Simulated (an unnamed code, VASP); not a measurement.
**GaAs (GaAs(110)): VASP beside the unnamed code**

Aim: how closely do two programs agree when they are given the same cell, functional and k mesh? The cell is taken from a series of runs on this material, whose earlier steps may have relaxed, scaled, displaced or heated it; both programs get it as it stands.

Program: the unnamed code. Level of theory: plane waves, with VASP 6.6.1 beside it; single point at PBE. Results are calculated unless marked as measured.

## Step 1: Set-up

The cell holds 18 atoms: 9 Ga and 9 As. Cell: a = 4.114 Å, b = 5.818 Å, c = 32.219 Å, α = 90.0°, β = 90.0°, γ = 90.0°. It derives from GaAs. As first built, before any earlier steps moved the atoms (in the runner's words): 9 layers, strained by +1 % in the plane. Vacuum lies along c.

## Step 2: VASP: single point, PBE

A single point gives forces, pressure and levels at one fixed geometry, so differences don't come from the geometry; what else differs is listed under the comparison.

Lines of VASP's logs that name or quote its potential files are left out.

INCAR

```
SYSTEM = GaAs
PREC = Accurate
ENCUT = 650
EDIFF = 1E-06
NELM = 100
ISMEAR = 0
SIGMA = 0.03
LREAL = .FALSE.
ALGO = Normal
GGA = PE
NBANDS = 100
LORBIT = 11
LWAVE = .FALSE.
LCHARG = .FALSE.
KPAR = 2
NCORE = 2
ISIF = 0
LDIPOL = .TRUE.
IDIPOL = 3
DIPOL = 0.5 0.5 0.5
LVHAR = .TRUE.
```

POSCAR

```
GaAs
1.0
    4.1141877100      0.0000000000      0.0000000000
    0.0000000000      5.8183400600      0.0000000000
    0.0000000000      0.0000000000     32.2185721000
Ga As
9 9
Direct
    0.0000000000      0.0598207000      0.2627288500
    0.5000000000      0.4848634500      0.3081100300
    0.0000000000      0.9914529700      0.3745873800
    0.5000000000      0.4914408100      0.4366240800
    0.0000000000      0.9934717200      0.5000000000
    0.5000000000      0.4914408100      0.5633759200
    0.0000000000      0.9914529700      0.6254126200
    0.5000000000      0.4848634500      0.6918899700
    0.0000000000      0.0598207000      0.7372711500
    0.0000000000      0.7336872700      0.3115277400
    0.5000000000      0.2649965500      0.2408892000
    0.0000000000      0.7395882200      0.4373072400
    0.5000000000      0.2416705200      0.3731711200
    0.0000000000      0.7395882200      0.5626927600
    0.5000000000      0.2414873000      0.5000000000
    0.0000000000      0.7336872700      0.6884722600
    0.5000000000      0.2416705200      0.6268288800
    0.5000000000      0.2649965500      0.7591108000
```

KPOINTS

```
Automatic mesh
0
Gamma
6 4 1
0 0 0
```

PAW data sets: Ga_d_GW and As_GW (PBE family, release 64).

Run with:

```sh
mpirun -np 4 vasp_std
```

Numbers of over 12 decimals in the logs are rounded to 6 here.

Log:

```text
[banner, memory and clock lines left out]
running    4 mpi-ranks, on    1 nodes
 distrk:  each k-point on    2 cores,    2 groups
 distr:  one band on    2 cores,    1 groups

 POSCAR found type information on POSCAR GaAs
 POSCAR found :  2 types and      18 ions
|                                                                             |
|               ----> ADVICE to this user running VASP <----                  |
|                                                                             |
|     You have a (more or less) 'large supercell' and for larger cells it     |
|     might be more efficient to use real-space projection operators.         |
|     Therefore, try LREAL= Auto in the INCAR file.                           |
|     Mind: For very accurate calculation, you might also keep the            |
|     reciprocal projection scheme (i.e. LREAL=.FALSE.).                      |
|                                                                             |

 LDA part: xc-table for (Slater+PW92), standard interpolation
 POSCAR, INCAR and KPOINTS ok, starting setup
 FFT: planning ... GRIDC
 FFT: planning ... GRID_SOFT
 FFT: planning ... GRID
 WAVECAR not read
 entering main loop
       N       E                     dE             d eps       ncg     rms          rms(c)
DAV:   1     0.185519134893E+04    0.18552E+04   -0.79304E+04  2488   0.197E+03
DAV:   2     0.234352659782E+03   -0.16208E+04   -0.15538E+04  2912   0.496E+02
DAV:   3    -0.447992504595E+02   -0.27915E+03   -0.27106E+03  3016   0.301E+02
DAV:   4    -0.727459342742E+02   -0.27947E+02   -0.27685E+02  3536   0.854E+01
DAV:   5    -0.743167209932E+02   -0.15708E+01   -0.15646E+01  3872   0.228E+01    0.904E+00
DAV:   6    -0.728853120833E+02    0.14314E+01   -0.27074E+00  3808   0.148E+01    0.493E+00
DAV:   7    -0.726554168743E+02    0.22990E+00   -0.16971E+00  3672   0.687E+00    0.146E+00
DAV:   8    -0.726449577976E+02    0.10459E-01   -0.22242E-01  3520   0.571E+00    0.464E-01
DAV:   9    -0.726467031289E+02   -0.17453E-02   -0.41254E-02  3328   0.226E+00    0.145E-01
DAV:  10    -0.726475710512E+02   -0.86792E-03   -0.59973E-03  3616   0.970E-01    0.905E-02
DAV:  11    -0.726481496091E+02   -0.57856E-03   -0.17297E-03  3304   0.480E-01    0.462E-02
DAV:  12    -0.726483427190E+02   -0.19311E-03   -0.65561E-04  3168   0.390E-01    0.226E-02
DAV:  13    -0.726484897913E+02   -0.14707E-03   -0.24770E-04  3536   0.151E-01    0.162E-02
DAV:  14    -0.726487273493E+02   -0.23756E-03   -0.10077E-04  3184   0.744E-02    0.839E-03
[...]
DAV:  18    -0.726490465614E+02   -0.18304E-04   -0.20493E-06  2096   0.836E-03    0.987E-04
DAV:  19    -0.726490621486E+02   -0.15587E-04   -0.14027E-06  1912   0.781E-03    0.698E-04
DAV:  20    -0.726490759427E+02   -0.13794E-04   -0.44754E-07  1912   0.720E-03    0.496E-04
DAV:  21    -0.726490895702E+02   -0.13627E-04   -0.47660E-07  1784   0.371E-03    0.305E-04
DAV:  22    -0.726490978304E+02   -0.82603E-05   -0.26929E-07  1784   0.328E-03    0.219E-04
DAV:  23    -0.726491016958E+02   -0.38654E-05   -0.17383E-07  1760   0.348E-03    0.125E-04
DAV:  24    -0.726491031805E+02   -0.14847E-05   -0.11418E-07  1728   0.225E-03    0.774E-05
DAV:  25    -0.726491034422E+02   -0.26167E-06   -0.71697E-08  1552   0.171E-03
   1 F= -.72649103E+02 E0= -.72649103E+02  d E =-.126476E-15
```

OUTCAR, selected parts (step 2):

```text
ion  position               nearest neighbor table
   1  0.000  0.060  0.263-  10 2.46  11 2.48  11 2.48
   2  0.500  0.485  0.308-  11 2.52  10 2.52  10 2.52  13 2.53
   3  0.000  0.991  0.375-  12 2.50  13 2.52  13 2.52  10 2.53
   4  0.500  0.491  0.437-  15 2.51  13 2.51  12 2.51  12 2.51
   5  0.000  0.993  0.500-  12 2.50  14 2.50  15 2.51  15 2.51
   6  0.500  0.491  0.563-  15 2.51  17 2.51  14 2.51  14 2.51
   7  0.000  0.991  0.625-  14 2.50  17 2.52  17 2.52  16 2.53
   8  0.500  0.485  0.692-  18 2.52  16 2.52  16 2.52  17 2.53
   9  0.000  0.060  0.737-  16 2.46  18 2.48  18 2.48
  10  0.000  0.734  0.312-   1 2.46   2 2.52   2 2.52   3 2.53
  11  0.500  0.265  0.241-   1 2.48   1 2.48   2 2.52
  12  0.000  0.740  0.437-   3 2.50   5 2.50   4 2.51   4 2.51
  13  0.500  0.242  0.373-   4 2.51   3 2.52   3 2.52   2 2.53
  14  0.000  0.740  0.563-   7 2.50   5 2.50   6 2.51   6 2.51
  15  0.500  0.241  0.500-   4 2.51   6 2.51   5 2.51   5 2.51
  16  0.000  0.734  0.688-   9 2.46   8 2.52   8 2.52   7 2.53
  17  0.500  0.242  0.627-   6 2.51   7 2.52   7 2.52   8 2.53
  18  0.500  0.265  0.759-   9 2.48   9 2.48   8 2.52

  LATTYP: Found a simple orthorhombic cell.
 ALAT       =     4.1141877100
 B/A-ratio  =     1.4142135629
 C/A-ratio  =     7.8310894813

 Subroutine GETGRP returns: Found  4 space group operations
 (whereof  4 operations were pure point group operations)

The static configuration has the point symmetry C_2v.

 Found     12 irreducible k-points:

   k-points           NKPTS =     12   k-points in BZ     NKDIM =     12   number of bands    NBANDS=    100

   dimension x,y,z NGX =    36 NGY =   48 NGZ =  270
   dimension x,y,z NGXF=    72 NGYF=   96 NGZF=  540

   ENCUT  =  650.0 eV  47.77 Ry    6.91 a.u.   8.55 12.10 66.98*2*pi/ulx,y,z

   NELECT =     162.0000    total number of electrons

 k-points in reciprocal lattice and weights: Automatic mesh
   0.00000000  0.00000000  0.00000000       0.042
   0.16666667  0.00000000  0.00000000       0.083
   0.33333333  0.00000000  0.00000000       0.083
   0.50000000  0.00000000  0.00000000       0.042
   0.00000000  0.25000000  0.00000000       0.083
   0.16666667  0.25000000  0.00000000       0.167
   0.33333333  0.25000000  0.00000000       0.167
   0.50000000  0.25000000  0.00000000       0.083
   0.00000000  0.50000000  0.00000000       0.042
   0.16666667  0.50000000  0.00000000       0.083
   0.33333333  0.50000000  0.00000000       0.083
   0.50000000  0.50000000  0.00000000       0.042

 dipolmoment           0.000000      0.000000      0.000000 electrons x Angstroem

 average (electrostatic) potential at core
       1 -70.6846       2 -70.5053       3 -70.5366       4 -70.5307       5 -70.5372
       6 -70.5307       7 -70.5366       8 -70.5053       9 -70.6846      10 -54.5488
      11 -54.2180      12 -54.5322      13 -54.4986      14 -54.5322      15 -54.5190
      16 -54.5488      17 -54.4986      18 -54.2180

 E-fermi :  -0.1934

 k-point     1 :       0.0000    0.0000    0.0000
  band No.  band energies     occupation
    ...
     77      -0.6632      2.00000
     78      -0.5860      2.00000
     79      -0.5479      2.00000
     80      -0.4518      2.00000
     81      -0.3559      2.00000
     82       0.2177      0.00000
     83       1.0056      0.00000
     84       1.1875      0.00000
     85       1.2709      0.00000
     86       1.3897      0.00000
    ...

 k-point     2 :       0.1667    0.0000    0.0000
  band No.  band energies     occupation
    ...
     77      -1.4641      2.00000
     78      -1.2064      2.00000
     79      -1.1409      2.00000
     80      -0.9057      2.00000
     81      -0.6391      2.00000
     82       1.3238      0.00000
     83       1.6858      0.00000
     84       1.7370      0.00000
     85       2.1566      0.00000
     86       2.1587      0.00000
    ...

 k-point     3 :       0.3333    0.0000    0.0000
  band No.  band energies     occupation
    ...
     77      -1.9802      2.00000
     78      -1.8310      2.00000
     79      -1.5565      2.00000
     80      -1.2701      2.00000
     81      -0.9109      2.00000
     82       1.0097      0.00000
     83       1.1614      0.00000
     84       1.5001      0.00000
     85       1.8043      0.00000
     86       1.8968      0.00000
    ...

  energy-cutoff  :      650.00
  volume of cell :      771.24
      direct lattice vectors                 reciprocal lattice vectors
     4.114187710  0.000000000  0.000000000     0.243061345  0.000000000  0.000000000
     0.000000000  5.818340060  0.000000000     0.000000000  0.171870326  0.000000000
     0.000000000  0.000000000 32.218572100     0.000000000  0.000000000  0.031037999

 POSITION                                       TOTAL-FORCE (eV/Angst)
 -----------------------------------------------------------------------------------
      0.00000      0.34806      8.46475        -0.000000      0.009721     -0.009745
      2.05709      2.82110      9.92687         0.000000     -0.000241      0.013269
      0.00000      5.76861     12.06867         0.000000      0.002622      0.005564
      2.05709      2.85937     14.06740         0.000000     -0.017386     -0.014363
      0.00000      5.78036     16.10929         0.000000     -0.008945      0.000000
      2.05709      2.85937     18.15117         0.000000     -0.017386      0.014363
      0.00000      5.76861     20.14990         0.000000      0.002622     -0.005564
      2.05709      2.82110     22.29171         0.000000     -0.000241     -0.013269
      0.00000      0.34806     23.75382        -0.000000      0.009721      0.009745
      0.00000      4.26884     10.03698         0.000000      0.014292      0.006406
      2.05709      1.54184      7.76111         0.000000     -0.004112      0.060863
      0.00000      4.30318     14.08941         0.000000      0.008468     -0.004247
      2.05709      1.40612     12.02304         0.000000     -0.002746      0.013028
      0.00000      4.30318     18.12916         0.000000      0.008468      0.004247
      2.05709      1.40506     16.10929         0.000000     -0.012288      0.000000
      0.00000      4.26884     22.18159         0.000000      0.014292     -0.006406
      2.05709      1.40612     20.19553         0.000000     -0.002746     -0.013028
      2.05709      1.54184     24.45747         0.000000     -0.004112     -0.060863
 -----------------------------------------------------------------------------------
    total drift:                                0.000000      0.001178      0.000008

  FREE ENERGIE OF THE ION-ELECTRON SYSTEM (eV)
  ---------------------------------------------------
  free  energy   TOTEN  =       -72.6491034422 eV

  energy  without entropy=      -72.6491034422  energy(sigma->0) =      -72.64910344

 vacuum level on the upper side and lower side of the slab         4.593         4.593

 total charge
# of ion       s       p       d       tot
------------------------------------------
    1        0.950   0.640   9.961  11.551
    2        0.879   0.720   9.977  11.576
    3        0.881   0.727   9.976  11.583
    4        0.881   0.729   9.977  11.586
    5        0.880   0.732   9.977  11.589
    6        0.881   0.729   9.977  11.586
    7        0.881   0.727   9.976  11.583
    8        0.879   0.720   9.977  11.576
    9        0.950   0.640   9.961  11.551
   10        1.207   1.517   0.027   2.751
   11        1.256   1.432   0.023   2.711
   12        1.204   1.520   0.027   2.751
   13        1.206   1.512   0.026   2.744
   14        1.204   1.520   0.027   2.751
   15        1.204   1.519   0.026   2.749
   16        1.207   1.517   0.027   2.751
   17        1.206   1.512   0.026   2.744
   18        1.256   1.432   0.023   2.711
--------------------------------------------------
tot         19.010  19.842  89.989 128.842

[... 3 further parts left out ...]
```

(Continued in part 2 of 2.)

[Lines on the potential files, build, host, timing and source positions are cut from VASP's logs without a mark.]

[Logs are printed without paths, hosts, clocks, repeated set-up lines and the standing remarks that a program may print on its own settings, such as how far it seeks lower states.]

[Hosts, paths, dates, database ids (printed as entryN), source tags and the programs' standing remarks are cut or masked in the printed files.]
